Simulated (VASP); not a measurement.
Level of theory: PBE GGA, VASP's PBE PAW potentials (set 64) (plane waves; VASP).

The input files of a VASP run:

### POSCAR
```
Cu16Si
1.0
  5.1357214723   0.0000000000   0.0000000000
  0.0000000000   5.1357214723   0.0000000000
  0.0000000000   0.0000000000  19.5306480613
Cu Si
16 1
Cartesian
  1.2839303681   1.2839303681   7.0416970359
  3.8517911042   1.2839303681   7.0416970359
  1.2839303681   3.8517911042   7.0416970359
  3.8517911042   3.8517911042   7.0416970359
  0.0000000000   0.0000000000   8.8574418555
  2.5678607362   0.0000000000   8.8574418555
  0.0000000000   2.5678607362   8.8574418555
  2.5678607362   2.5678607362   8.8574418555
  1.2839303681   1.2839303681  10.6732062058
  3.8517911042   1.2839303681  10.6732062058
  1.2839303681   3.8517911042  10.6732062058
  3.8517911042   3.8517911042  10.6732062058
  0.0000000000   0.0000000000  12.4889510254
  2.5678607362   0.0000000000  12.4889510254
  0.0000000000   2.5678607362  12.4889510254
  2.5678607362   2.5678607362  12.4889510254
  0.0000000000   0.0000000000  14.9334264674
```

KPOINTS:
```
Automatic mesh
0
gamma
  5 5 1
```

INCAR:
```
# general
SYSTEM =Cu16Si
PREC   =Normal
ENCUT  =400
LREAL  =.False.
LASPH  =.True.

# electronic loop
EDIFF  =1E-5
NELM   =100
NELMIN =4
ALGO   =Normal
LMAXMIX=4

# smearing
ISMEAR =1
SIGMA  =0.1

# functional
GGA    =PE

# ions
IBRION =2
NSW    =50
ISIF   =2
EDIFFG =-0.03

# output
LWAVE  =.True.
LCHARG =.False.

# other
LDIPOL =.True.
IDIPOL =3
DIPOL  =0.5 0.5 0.5
```

POTCAR, in this order: Cu Si (PBE.64 set). Program: vasp_std.

Output of the run:

**OSZICAR**
```
...
DAV:   9    -0.588072130340E+02    0.94070E-06   -0.21389E-04  1500   0.263E-01    0.230E-02
DAV:  10    -0.588072133125E+02   -0.27853E-06   -0.65920E-05  1336   0.113E-01
   9 F= -.58807213E+02 E0= -.58802066E+02  d E =-.544713E-01
       N       E                     dE             d eps       ncg     rms          rms(c)
DAV:   1    -0.587449013037E+02    0.62312E-01   -0.43393E+01  1352   0.218E+01    0.583E-01
DAV:   2    -0.588401888340E+02   -0.95288E-01   -0.96889E-01  1996   0.611E+00    0.747E-01
DAV:   3    -0.588364645304E+02    0.37243E-02   -0.12859E-01  1508   0.706E+00    0.690E-01
DAV:   4    -0.588283218556E+02    0.81427E-02   -0.35778E-02  1488   0.478E+00    0.377E-01
DAV:   5    -0.588269978496E+02    0.13240E-02   -0.10633E-02  1900   0.128E+00    0.288E-01
DAV:   6    -0.588258677048E+02    0.11301E-02   -0.56518E-03  1616   0.146E+00    0.147E-01
DAV:   7    -0.588256059949E+02    0.26171E-03   -0.26904E-03  2048   0.120E+00    0.662E-02
DAV:   8    -0.588255841570E+02    0.21838E-04   -0.77100E-04  1704   0.670E-01    0.339E-02
DAV:   9    -0.588255843235E+02   -0.16650E-06   -0.24362E-04  1464   0.301E-01    0.242E-02
DAV:  10    -0.588255835249E+02    0.79862E-06   -0.76796E-05  1376   0.102E-01
  10 F= -.58825584E+02 E0= -.58820946E+02  d E =-.728416E-01
       N       E                     dE             d eps       ncg     rms          rms(c)
DAV:   1    -0.587879301884E+02    0.37654E-01   -0.29503E+01  1348   0.172E+01    0.457E-01
DAV:   2    -0.588412689409E+02   -0.53339E-01   -0.55572E-01  1968   0.471E+00    0.520E-01
DAV:   3    -0.588402261828E+02    0.10428E-02   -0.32183E-02  1468   0.407E+00    0.388E-01
DAV:   4    -0.588389938606E+02    0.12323E-02   -0.20929E-02  1644   0.297E+00    0.324E-01
DAV:   5    -0.588373483428E+02    0.16455E-02   -0.80344E-03  2128   0.188E+00    0.233E-01
DAV:   6    -0.588362478514E+02    0.11005E-02   -0.52580E-03  2204   0.120E+00    0.629E-02
DAV:   7    -0.588362546976E+02   -0.68462E-05   -0.10972E-03  1500   0.670E-01    0.508E-02
DAV:   8    -0.588362385198E+02    0.16178E-04   -0.46499E-04  1512   0.372E-01    0.261E-02
DAV:   9    -0.588362307475E+02    0.77723E-05   -0.14240E-04  1596   0.198E-01    0.173E-02
DAV:  10    -0.588362292103E+02    0.15373E-05   -0.26988E-05   896   0.107E-01
  11 F= -.58836229E+02 E0= -.58831806E+02  d E =-.106457E-01
       N       E                     dE             d eps       ncg     rms          rms(c)
DAV:   1    -0.588360464839E+02    0.18426E-03   -0.18073E-01  1312   0.132E+00    0.387E-02
DAV:   2    -0.588363298067E+02   -0.28332E-03   -0.30777E-03  1992   0.438E-01    0.474E-02
DAV:   3    -0.588363149295E+02    0.14877E-04   -0.22900E-04  1380   0.290E-01    0.263E-02
DAV:   4    -0.588363112555E+02    0.36740E-05   -0.43917E-05  1132   0.113E-01
  12 F= -.58836311E+02 E0= -.58831853E+02  d E =-.107277E-01
       N       E                     dE             d eps       ncg     rms          rms(c)
DAV:   1    -0.588252940649E+02    0.11021E-01   -0.11200E+01  1348   0.109E+01    0.292E-01
DAV:   2    -0.588475848436E+02   -0.22291E-01   -0.23118E-01  1972   0.364E+00    0.362E-01
DAV:   3    -0.588472704964E+02    0.31435E-03   -0.20974E-02  1492   0.341E+00    0.281E-01
DAV:   4    -0.588459608998E+02    0.13096E-02   -0.86790E-03  1508   0.220E+00    0.182E-01
DAV:   5    -0.588457322598E+02    0.22864E-03   -0.19638E-03  1872   0.719E-01    0.145E-01
DAV:   6    -0.588454805760E+02    0.25168E-03   -0.11150E-03  1764   0.541E-01    0.840E-02
DAV:   7    -0.588453930126E+02    0.87563E-04   -0.78722E-04  1796   0.595E-01    0.380E-02
DAV:   8    -0.588453769701E+02    0.16043E-04   -0.23807E-04  1740   0.330E-01    0.167E-02
DAV:   9    -0.588453807741E+02   -0.38040E-05   -0.73435E-05  1308   0.145E-01
  13 F= -.58845381E+02 E0= -.58841245E+02  d E =-.906952E-02
       N       E                     dE             d eps       ncg     rms          rms(c)
DAV:   1    -0.588441336237E+02    0.12433E-02   -0.10330E+00  1348   0.329E+00    0.865E-02
DAV:   2    -0.588461197798E+02   -0.19862E-02   -0.19631E-02  1984   0.119E+00    0.112E-01
DAV:   3    -0.588460840650E+02    0.35715E-04   -0.31287E-03  1516   0.130E+00    0.882E-02
DAV:   4    -0.588459526405E+02    0.13142E-03   -0.80832E-04  1484   0.671E-01    0.511E-02
DAV:   5    -0.588459416328E+02    0.11008E-04   -0.20601E-04  1644   0.238E-01    0.417E-02
DAV:   6    -0.588459207973E+02    0.20836E-04   -0.15320E-04  1804   0.163E-01    0.153E-02
DAV:   7    -0.588459212122E+02   -0.41487E-06   -0.45342E-05  1172   0.150E-01
  14 F= -.58845921E+02 E0= -.58841980E+02  d E =-.960996E-02
       N       E                     dE             d eps       ncg     rms          rms(c)
DAV:   1    -0.588445155261E+02    0.14053E-02   -0.17869E+00  1356   0.431E+00    0.937E-02
DAV:   2    -0.588478981560E+02   -0.33826E-02   -0.33809E-02  1972   0.139E+00    0.130E-01
DAV:   3    -0.588478639883E+02    0.34168E-04   -0.40061E-03  1500   0.140E+00    0.976E-02
DAV:   4    -0.588477243848E+02    0.13960E-03   -0.85969E-04  1584   0.701E-01    0.648E-02
DAV:   5    -0.588477065134E+02    0.17871E-04   -0.25573E-04  1824   0.270E-01    0.566E-02
DAV:   6    -0.588476631590E+02    0.43354E-04   -0.17425E-04  1756   0.225E-01    0.204E-02
DAV:   7    -0.588476615764E+02    0.15826E-05   -0.66879E-05  1400   0.149E-01
  15 F= -.58847662E+02 E0= -.58843873E+02  d E =-.174036E-02
       N       E                     dE             d eps       ncg     rms          rms(c)
DAV:   1    -0.588476471366E+02    0.16022E-04   -0.90924E-03  1368   0.322E-01    0.111E-02
DAV:   2    -0.588476693842E+02   -0.22248E-04   -0.21110E-04  2016   0.151E-01    0.132E-02
DAV:   3    -0.588476697994E+02   -0.41524E-06   -0.50151E-05   876   0.188E-01    0.953E-03
DAV:   4    -0.588476669200E+02    0.28794E-05   -0.13882E-05   800   0.762E-02
  16 F= -.58847667E+02 E0= -.58843885E+02  d E =-.174571E-02
       N       E                     dE             d eps       ncg     rms          rms(c)
DAV:   1    -0.588453066364E+02    0.23632E-02   -0.21302E+00  1356   0.473E+00    0.109E-01
DAV:   2    -0.588487859430E+02   -0.34793E-02   -0.35985E-02  1956   0.128E+00    0.117E-01
DAV:   3    -0.588488397734E+02   -0.53830E-04   -0.29029E-03  1532   0.118E+00    0.112E-01
DAV:   4    -0.588486408948E+02    0.19888E-03   -0.10756E-03  1484   0.791E-01    0.723E-02
DAV:   5    -0.588485876886E+02    0.53206E-04   -0.23032E-04  1876   0.326E-01    0.574E-02
DAV:   6    -0.588485334676E+02    0.54221E-04   -0.34599E-04  2132   0.206E-01    0.211E-02
DAV:   7    -0.588485267503E+02    0.67173E-05   -0.60556E-05  1444   0.170E-01
  17 F= -.58848527E+02 E0= -.58844806E+02  d E =-.859830E-03
       N       E                     dE             d eps       ncg     rms          rms(c)
DAV:   1    -0.588484716566E+02    0.61811E-04   -0.61472E-02  1356   0.807E-01    0.205E-02
DAV:   2    -0.588485778488E+02   -0.10619E-03   -0.11373E-03  1940   0.290E-01    0.298E-02
DAV:   3    -0.588485698315E+02    0.80173E-05   -0.61747E-05  1328   0.180E-01    0.157E-02
DAV:   4    -0.588485683150E+02    0.15165E-05   -0.11745E-05   716   0.462E-02
  18 F= -.58848568E+02 E0= -.58844841E+02  d E =-.901395E-03
       N       E                     dE             d eps       ncg     rms          rms(c)
DAV:   1    -0.588484339547E+02    0.13588E-03   -0.28985E-01  1336   0.174E+00    0.365E-02
DAV:   2    -0.588490464052E+02   -0.61245E-03   -0.52893E-03  2204   0.753E-01    0.697E-02
DAV:   3    -0.588489310082E+02    0.11540E-03   -0.13469E-03  1500   0.789E-01    0.428E-02
DAV:   4    -0.588489245600E+02    0.64482E-05   -0.22552E-04  1412   0.265E-01    0.247E-02
DAV:   5    -0.588489262988E+02   -0.17388E-05   -0.71075E-05  1292   0.890E-02
  19 F= -.58848926E+02 E0= -.58845204E+02  d E =-.357984E-03
```

**OUTCAR**
```
------------------------ aborting loop because EDIFF is reached ----------------------------------------
  FORCE on cell =-STRESS in cart. coord.  units (eV):
  Direction    XX          YY          ZZ          XY          YZ          ZX
  --------------------------------------------------------------------------------------
  Total       -6.3703403     -6.3703403     -1.1654778      0.0000000      0.0000000      0.0000000
  in kB      -19.8131548    -19.8131548     -3.6248915      0.0000000      0.0000000      0.0000000
  external PRESSURE =     -14.4170670 kB  Pullay stress =       0.0000000 kB
  volume of cell :      515.13
      direct lattice vectors                 reciprocal lattice vectors
     5.135721472  0.000000000  0.000000000     0.194714609  0.000000000  0.000000000
     0.000000000  5.135721472  0.000000000     0.000000000  0.194714609  0.000000000
     0.000000000  0.000000000 19.530648061     0.000000000  0.000000000  0.051201578
 POSITION                                       TOTAL-FORCE (eV/Angst)
 -----------------------------------------------------------------------------------
      1.26743      1.26743      7.11375         0.006041      0.006041      0.004664
      3.86829      1.26743      7.11375        -0.006041      0.006041      0.004664
      1.26743      3.86829      7.11375         0.006041     -0.006041      0.004664
      3.86829      3.86829      7.11375        -0.006041     -0.006041      0.004664
      0.00000      5.13572      8.92690         0.000000      0.000000      0.017548
      2.56786      5.13572      8.87477         0.000000      0.000000      0.005555
      0.00000      2.56786      8.87477         0.000000      0.000000      0.005555
      2.56786      2.56786      8.84351         0.000000      0.000000     -0.007638
      1.32200      1.32200     10.68963         0.002606      0.002606     -0.002524
      3.81372      1.32200     10.68963        -0.002606      0.002606     -0.002524
      1.32200      3.81372     10.68963         0.002606     -0.002606     -0.002524
      3.81372      3.81372     10.68963        -0.002606     -0.002606     -0.002524
      0.00000      5.13572     12.19043         0.000000      0.000000      0.010468
      2.56786      5.13572     12.69995        -0.000000      0.000000     -0.013753
      0.00000      2.56786     12.69995        -0.000000      0.000000     -0.013753
      2.56786      2.56786     12.54180         0.000000      0.000000      0.005562
      0.00000      5.13572     14.31300        -0.000000      0.000000     -0.018105
 -----------------------------------------------------------------------------------
    total drift:                                0.000000      0.000000     -0.002109
  FREE ENERGIE OF THE ION-ELECTRON SYSTEM (eV)
  ---------------------------------------------------
  free  energy   TOTEN  =       -58.8489262988 eV

  energy  without entropy=      -58.8377579777  energy(sigma->0) =      -58.84520353

 reached required accuracy - stopping structural energy minimisation
```
(Selected blocks of OUTCAR.)

### CONTCAR
```
Cu16Si
   1.00000000000000
     5.1357214723000002    0.0000000000000000    0.0000000000000000
     0.0000000000000000    5.1357214723000002    0.0000000000000000
     0.0000000000000000    0.0000000000000000   19.5306480612999991
  Cu              Si
    16     1
Direct
     0.2467868735695952    0.2467868735695952    0.3642352146651779
     0.7532131264304048    0.2467868735695952    0.3642352146651779
     0.2467868735695952    0.7532131264304048    0.3642352146651779
     0.7532131264304048    0.7532131264304048    0.3642352146651779
     0.0000000000000000    1.0000000000000000    0.4570713268667301
     0.5000000000000000    1.0000000000000000    0.4544022993401838
     0.0000000000000000    0.5000000000000000    0.4544022993401838
     0.5000000000000000    0.5000000000000000    0.4528014689351266
     0.2574133335722373    0.2574133335722373    0.5473260275643510
     0.7425866664277627    0.2574133335722373    0.5473260275643510
     0.2574133335722373    0.7425866664277627    0.5473260275643510
     0.7425866664277627    0.7425866664277627    0.5473260275643510
     0.0000000000000000    1.0000000000000000    0.6241694264138882
     0.5000000000000000    1.0000000000000000    0.6502574654207537
     0.0000000000000000    0.5000000000000000    0.6502574654207537
     0.5000000000000000    0.5000000000000000    0.6421600330861789
     0.0000000000000000    1.0000000000000000    0.7328482462580854
```

File OUTCAR:
```
 val. band max:        0.3365081384   @ k =   0.2000   0.0000   0.0000

 cond. band min:       0.3756557109   @ k =   0.2000   0.2000   0.0000


 Fermi energy:         0.3706896547

 k-point     1 :       0.0000    0.0000    0.0000
  band No.  band energies     occupation
      1      -8.4336      2.00000
      2      -7.4839      2.00000
      3      -6.1188      2.00000
      4      -4.6156      2.00000
      5      -4.4940      2.00000
      6      -4.4906      2.00000
      7      -4.4906      2.00000
      8      -4.4786      2.00000
      9      -4.3823      2.00000
     10      -4.1909      2.00000
     11      -4.0306      2.00000
     12      -4.0165      2.00000
     13      -3.8551      2.00000
     14      -3.8551      2.00000
     15      -3.7619      2.00000
     16      -3.7619      2.00000
     17      -3.7445      2.00000
     18      -3.6660      2.00000
     19      -3.5999      2.00000
     20      -3.4362      2.00000
     21      -3.4362      2.00000
     22      -3.4258      2.00000
     23      -3.3224      2.00000
     24      -2.9877      2.00000
     25      -2.8901      2.00000
     26      -2.8901      2.00000
     27      -2.8446      2.00000
     28      -2.7597      2.00000
     29      -2.7331      2.00000
     30      -2.7331      2.00000
     31      -2.7141      2.00000
     32      -2.5995      2.00000
     33      -2.5941      2.00000
     34      -2.5840      2.00000
     35      -2.5478      2.00000
     36      -2.4680      2.00000
     37      -2.4680      2.00000
     38      -2.4474      2.00000
     39      -2.4050      2.00000
     40      -2.4050      2.00000
     41      -2.3883      2.00000
     42      -2.3883      2.00000
     43      -2.2839      2.00000
     44      -2.2737      2.00000
     45      -2.2737      2.00000
     46      -2.2626      2.00000
     47      -2.0520      2.00000
     48      -2.0261      2.00000
     49      -2.0261      2.00000
     50      -1.9374      2.00000
     51      -1.9357      2.00000
...
```

The cell is a thin slab with vacuum, built from Cu (fcc): (100) face, Si adsorbed on top of a Cu atom. Symmetry holds Si above that atom during the relaxation, so the run doesn't show that this site is stable or the lowest in energy. The slab is a metal: the "val. band max" and "cond. band min" are only the levels nearest the Fermi energy on the 5×5×1 mesh, not the edges of a gap.
